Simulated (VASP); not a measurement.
VASP runs on LiH (space group Fm-3m) share one base input (HSE06 screened hybrid, plane waves, VASP's PBE PAW potentials (set 64)) and change the settings named in each case.

INCAR:
```
AEXX = 0.25
ALGO = Normal
EDIFF = 1E-6
ENCUT = 400
GGA = PE
HFSCREEN = 0.2
ISIF = 2
ISMEAR = 0
ISYM = 3
LASPH = T
LCHARG = F
LHFCALC = T
LREAL = F
LWAVE = F
NELM = 100
PREC = Accurate
PRECFOCK = Fast
SIGMA = 0.01
SYSTEM = LiH
```

File POSCAR:
```
LiH
1.0
  0.0000000000   1.9792940000   1.9792940000
  1.9792940000   0.0000000000   1.9792940000
  1.9792940000   1.9792940000   0.0000000000
Li H
1 1
Cartesian
  0.0000000000   0.0000000000   0.0000000000
  1.9792940000   1.9792940000   1.9792940000
```

### KPOINTS
```
Automatic mesh
0
Gamma
11 11 11
0 0 0
```

POTCAR, in this order: Li_sv H (PBE.64 set). Program: vasp_std.

```csv
change,E(σ→0) (eV/atom),pressure (GPa)
base run,-3.4167,-2.56
"AEXX removed, HFSCREEN removed, ISYM removed, LHFCALC removed, PRECFOCK removed",-3.0767,?
"HFRCUT = -1, HFSCREEN removed",-3.5848,-2.49
KPOINTS 7×7×7 Γ-centred mesh,-3.4173,-2.51
KPOINTS 8×8×8 Γ-centred mesh,-3.4175,-2.49
KPOINTS 10×10×10 Γ-centred mesh,-3.4168,-2.56
ENCUT = 280,-3.7603,-9.71
ENCUT = 460,-3.4004,?
KPOINTS 8×8×8 Γ-centred mesh,-3.4175,-2.49
EDIFF = 1E-05,-3.4167,-2.59
```

Problem. Fill in the missing entries.

Solution. 
- ENCUT = 460, pressure (GPa): -0.09
- AEXX removed, HFSCREEN removed, ISYM removed, LHFCALC removed, PRECFOCK removed, pressure (GPa): -2.41

Energies of different potentials or functionals have different zeros.  The base run's pressure lies -2.48 GPa from that at 460 eV (Pulay error).

Left out are runs that ran out of time, are held back, or changed the cell or the kind of run, fixed moments of cells without a moment, rows past the twelfth, gaps on odd meshes, pressures of charged cells and columns that move by less than the noise.

The structure comes from a computed database's LiH entry; how it stands against other phases isn't given here. The cell was not relaxed at this level, its lattice was scaled by up to 2.5 %.
